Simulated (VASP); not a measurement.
# Si in VASP: notebook

Si is run at these levels: PBE; tasks: single point, relaxation of cell and atoms.

Program: VASP 6.6.1. These are calculated values, not measurements. Logs are shortened: lines on timing, memory, paths and dates and some standing lists are left out, and cuts for length are marked.

## 1. The cell of the first run

The typed cell holds 8 atoms: a = 5.064 Å, b = 5.065 Å, c = 5.065 Å, α = 90.00°, β = 90.00°, γ = 90.00°.

## 2. Single point, PBE

The input, INCAR:

```
SYSTEM = Si
PREC     = Accurate       ! precision mode
ENCUT    = 520            ! plane-wave cutoff, eV
EDIFF    = 1E-6           ! SCF threshold, eV
ISMEAR   = 0              ! smearing method
SIGMA    = 0.2            ! smearing width, eV
LREAL    = .FALSE.        ! projectors in reciprocal space
LASPH    = .TRUE.         ! aspherical terms in the spheres
NELM     = 60             ! most SCF steps
ALGO     = Normal         ! electronic algorithm
ISIF     = 2              ! what is computed and relaxed
LWAVE    = .FALSE.        ! write WAVECAR
LCHARG   = .FALSE.        ! write CHGCAR
GGA      = PE             ! functional
NBANDS   = 26             ! bands
```

The input, KPOINTS:

```
regular mesh
0
G
  4 4 4
  0 0 0
```

The input, POSCAR:

```
Si
1.0
    0.0000000000      0.0000000000      5.0640224198
    5.0649835856      0.0000000000      0.0000000000
    0.0000000000      5.0649835856      0.0000000000
Si
8
Direct
    0.2500000000      0.2500000000      0.2500000000
    0.7500000000      0.2500000000      0.2500000000
    0.2500000000      0.2500000000      0.7500000000
    0.7500000000      0.2500000000      0.7500000000
    0.2500000000      0.7500000000      0.2500000000
    0.7500000000      0.7500000000      0.2500000000
    0.2500000000      0.7500000000      0.7500000000
    0.7500000000      0.7500000000      0.7500000000
```

Potentials or basis: VASP PAW PBE potentials, release 64 (Si).

Launch:

```bash
$ cat potpaw_PBE.64/Si/POTCAR > POTCAR
$ mpirun -np 1 vasp_std > vasp.out
```

OUTCAR:

```text
SYSTEM = Si
   PREC = Accurate
   ENCUT = 520
   EDIFF = 1E-6
   ISMEAR = 0
   LREAL = .FALSE.
   LASPH = .TRUE.
   NELM = 60
   ISIF = 2
   GGA = PE

 ion  position               nearest neighbor table
   1  0.250  0.250  0.250-   2 2.53   2 2.53   5 2.53   3 2.53   5 2.53   3 2.53
   2  0.750  0.250  0.250-   1 2.53   1 2.53   6 2.53   4 2.53   6 2.53   4 2.53
   3  0.250  0.250  0.750-   4 2.53   4 2.53   7 2.53   1 2.53   7 2.53   1 2.53
   4  0.750  0.250  0.750-   3 2.53   3 2.53   8 2.53   2 2.53   8 2.53   2 2.53
   5  0.250  0.750  0.250-   6 2.53   6 2.53   7 2.53   7 2.53   1 2.53   1 2.53
   6  0.750  0.750  0.250-   5 2.53   5 2.53   8 2.53   8 2.53   2 2.53   2 2.53
   7  0.250  0.750  0.750-   8 2.53   8 2.53   3 2.53   5 2.53   3 2.53   5 2.53
   8  0.750  0.750  0.750-   7 2.53   7 2.53   4 2.53   6 2.53   4 2.53   6 2.53
[... 7 lines left out ...]
 A1 = (   5.0649835856,   0.0000000000,   0.0000000000)
 A2 = (   0.0000000000,   5.0649835856,   0.0000000000)
 A3 = (   0.0000000000,   0.0000000000,   5.0640224198)

Analysis of symmetry for initial positions (statically):
=====================================================================
 Subroutine PRICEL returns following result:

  LATTYP: Found a simple tetragonal cell.
 ALAT       =     2.5324917928
 C/A-ratio  =     0.9998102332

  Lattice vectors:

 A1 = (   2.5324917928,   0.0000000000,   0.0000000000)
 A2 = (   0.0000000000,   2.5324917928,   0.0000000000)
 A3 = (   0.0000000000,   0.0000000000,   2.5320112099)

   8 primitive cells build up your supercell.

 Routine SETGRP: Setting up the symmetry group for a
 simple tetragonal supercell.

 Subroutine GETGRP returns: Found 16 space group operations
 (whereof 16 operations were pure point group operations)
 out of a pool of 16 trial point group operations.

The static configuration has the point symmetry D_4h.

Analysis of symmetry for dynamics (positions and initial velocities):
=====================================================================
 Subroutine PRICEL returns following result:

  LATTYP: Found a simple tetragonal cell.
 ALAT       =     2.5324917928
 C/A-ratio  =     0.9998102332

  Lattice vectors:

 A1 = (   2.5324917928,   0.0000000000,   0.0000000000)
 A2 = (   0.0000000000,   2.5324917928,   0.0000000000)
 A3 = (   0.0000000000,   0.0000000000,   2.5320112099)

   8 primitive cells build up your supercell.

 Routine SETGRP: Setting up the symmetry group for a
 simple tetragonal supercell.

[... 100 lines left out ...]
   NFREE  =      0    steps in history (QN), initial steepest desc. (CG)
   ISIF   =      2    stress and relaxation
   ISYM   =      2    0-nonsym 1-usesym 2-fastsym
   POTIM  = 0.5000    time-step for ionic-motion
   TEBEG  =    0.0;   TEEND  =   0.0 temperature during run
   PSTRESS=    0.0 pullay stress
   NELECT =      32.0000    total number of electrons
   NUPDOWN=      -1.0000    fix difference up-down
   EMIN   =  10.00;   EMAX   =-10.00  energy-range for DOS
   EFERMI =   0.00;   METHOD = LEGACY
   ISMEAR =     0;   SIGMA  =   0.20  broadening in eV -4-tet -1-fermi 0-gaus
   EFERMI_NEDOS =   21; number of points for ismear=-14 and -15
   IALGO  =     38    algorithm
   IMIX   =      4    mixing-type and parameters
     AMIX     =   0.40;   BMIX     =  1.00
     AMIX_MAG =   1.60;   BMIX_MAG =  1.00
  volume/ion in A,a.u.               =      16.24       109.59
  Fermi-wavevector in a.u.,A,eV,Ry     =   1.026221  1.939277 14.328699  1.053130
  Thomas-Fermi vector in A             =   2.160102
   LORBIT       =      0    0 simple, 1 ext, 2 COOP (PROOUT), +10 PAW based schemes
   GGA     = PE    functional components
   LHFCALC =     F    Hartree Fock is set to
   AEXX    =    0.0000 exact exchange contribution
   IVDW    =     0    specifies the selected vdW correction
   LEPSILON=     F    determine dielectric tensor
   LRPA    =     F    only Hartree local field effects (RPA)
 non-spin polarized calculation
 Gauss-broadening in eV      SIGMA  =   0.20
  energy-cutoff  :      520.00
  volume of cell :      129.91
 maximum number of plane-waves:      3532
 NGX is ok and might be reduce to    40
   NGX = 19   NGY = 19   NGZ = 19

 number of electron      32.0000002 magnetization

 Free energy of the ion-electron system (eV)
  ---------------------------------------------------
  ext. energy  EPLUGINS =         0.00000000
  ---------------------------------------------------
  free energy    TOTEN  =       -40.12638751 eV

  energy without entropy =      -40.01574958  energy(sigma->0) =      -40.07106854

 E-fermi :   8.1248     XC(G=0): -10.6089

 val. band max:        7.9898544656   @ k =   0.5000   0.2500   0.2500
 cond. band min:       8.2541394799   @ k =   0.2500   0.2500   0.0000
 fundamental gap:      0.2642850143
 Fermi energy:         8.1247774246

 k-point     1 :       0.0000    0.0000    0.0000
  band No.  band energies     occupation
      1      -4.9410      2.00000
      2      -0.3654      2.00000
      3      -0.3654      2.00000
      4      -0.3619      2.00000
      5       1.7258      2.00000
      6       1.7258      2.00000
[... 511 lines left out ...]
     25      12.3252      0.00000
     26      12.3252      0.00000

------------------------ aborting loop because EDIFF is reached ----------------------------------------

  FORCE on cell =-STRESS in cart. coord.  units (eV):
  Direction    XX          YY          ZZ          XY          YZ          ZX
  --------------------------------------------------------------------------------------
  -------------------------------------------------------------------------------------
  Total        0.1436828      0.1436828      0.1383181      0.0000000      0.0000000     -0.0000000
  in kB        1.7719997      1.7719997      1.7058387      0.0000000      0.0000000     -0.0000000
  external PRESSURE =       1.7499460 kB  Pullay stress =       0.0000000 kB

 VOLUME and BASIS-vectors are now :
 -----------------------------------------------------------------------------
  energy-cutoff  :      520.00
  volume of cell :      129.91
      direct lattice vectors                 reciprocal lattice vectors
     0.000000000  0.000000000  5.064022420     0.000000000  0.000000000  0.197471480
     5.064983586  0.000000000  0.000000000     0.197434006  0.000000000  0.000000000
     0.000000000  5.064983586  0.000000000     0.000000000  0.197434006  0.000000000

 POSITION                                       TOTAL-FORCE (eV/Angst)
 -----------------------------------------------------------------------------------
      1.26625      1.26625      1.26601        -0.000000     -0.000000      0.000000
      1.26625      1.26625      3.79802         0.000000      0.000000     -0.000000
      1.26625      3.79874      1.26601         0.000000     -0.000000      0.000000
      1.26625      3.79874      3.79802         0.000000      0.000000     -0.000000
      3.79874      1.26625      1.26601        -0.000000     -0.000000      0.000000
      3.79874      1.26625      3.79802         0.000000     -0.000000      0.000000
      3.79874      3.79874      1.26601        -0.000000      0.000000     -0.000000
      3.79874      3.79874      3.79802        -0.000000     -0.000000     -0.000000
 -----------------------------------------------------------------------------------
    total drift:                                0.000000      0.000000      0.000000

  FREE ENERGIE OF THE ION-ELECTRON SYSTEM (eV)
  ---------------------------------------------------
  free  energy   TOTEN  =       -40.1263875068 eV

  energy  without entropy=      -40.0157495785  energy(sigma->0) =      -40.07106854
```

Run time: 18 s. Hardware: 1 thread of Intel Xeon 6975P-C (Granite Rapids), shared host; peak memory 0.24 GiB.

What came out:

- Free energy: -40.1264 eV
- Pressure: 0.2 GPa
- Band gap on the k mesh: zero (band 16 reaches 9.14 eV, above the bottom of band 17 at 7.43 eV)

Levels at points of the mesh, in eV from the Fermi level:
```tsv
k point	band 12	band 13	band 14	band 15	band 16	band 17	band 18	band 19	band 20	band 21
(0.00, 0.00, 0.00)	-2.76	-2.76	-2.76	-2.76	-2.76	0.65	0.65	0.65	1.61	1.61
(0.50, 0.00, 0.00)	-2.08	-1.58	-1.58	-1.58	-1.58	-0.69	-0.69	2.90	2.90	3.24
(0.00, 0.50, 0.00)	-2.07	-1.58	-1.58	-1.57	-1.57	-0.69	-0.69	2.90	2.90	3.23
(0.50, 0.50, 0.00)	-3.92	-0.15	-0.15	-0.15	-0.15	1.43	1.43	1.43	1.43	3.14
(0.00, 0.50, 0.50)	-3.92	-0.15	-0.15	-0.15	-0.15	1.43	1.43	1.43	1.43	3.14
(0.50, 0.50, 0.50)	1.02	1.02	1.02	1.02	1.02	1.02	1.02	1.02	1.02	1.02
```

## 3. Single point, PBE

The input, INCAR:

```
SYSTEM = Si
  PREC = Accurate
  ENCUT = 520
  EDIFF = 1E-6
  ISMEAR = 0
  SIGMA = 0.1
  LREAL = .False.
  LASPH = .True.
  NELM = 60
  ALGO = Normal
  ISIF = 2
  LWAVE = .False.
  LCHARG = .True.
  GGA = PE
  LELF = .True.
  LVHAR = .True.
  NBANDS = 8
```

The input, KPOINTS:

```
Automatic mesh
0
Gamma
  22 22 22
  0 0 0
```

The input, POSCAR:

```
Si
1.0
    2.5324917928      0.0000000000      0.0000000000
    0.0000000000      2.5324917928      0.0000000000
    0.0000000000      0.0000000000      2.5320112099
Si
1
Direct
    0.5000000000      0.5000000000      0.5000000000
```

Potentials or basis: VASP PAW PBE potentials, release 64 (Si).

Launch:

```bash
$ cat potpaw_PBE.64/Si/POTCAR > POTCAR
$ mpirun -np 1 vasp_std > vasp.out
```

Wall time 28 s (1 thread of Intel Xeon 6975P-C (Granite Rapids), shared host); peak memory 0.21 GiB.

Results (log left out):

```
Free energy            : -5.0734 eV
Pressure               : 0.0 GPa
Band gap on the k mesh : zero (band 2 reaches 15.67 eV, above the bottom of band 3 at 5.37 eV)
```

Levels at points of the mesh, in eV from the Fermi level:
```tsv
k point	band 1	band 2	band 3	band 4	band 5	band 6
(0.00, 0.00, 0.00)	-13.21	7.40	7.40	7.62	7.62	7.63
(0.50, 0.00, 0.00)	-8.64	-6.55	10.01	10.98	10.99	14.52
(0.50, 0.50, 0.00)	-3.53	-2.91	-2.91	1.47	14.24	17.14
(0.00, 0.00, 0.50)	-8.63	-6.55	10.01	10.99	10.99	14.52
(0.50, 0.00, 0.50)	-3.53	-2.91	-2.91	1.47	14.24	17.13
(0.50, 0.50, 0.50)	0.50	0.50	0.50	3.47	5.10	5.10
```

(Continued in part 2 of 2.)
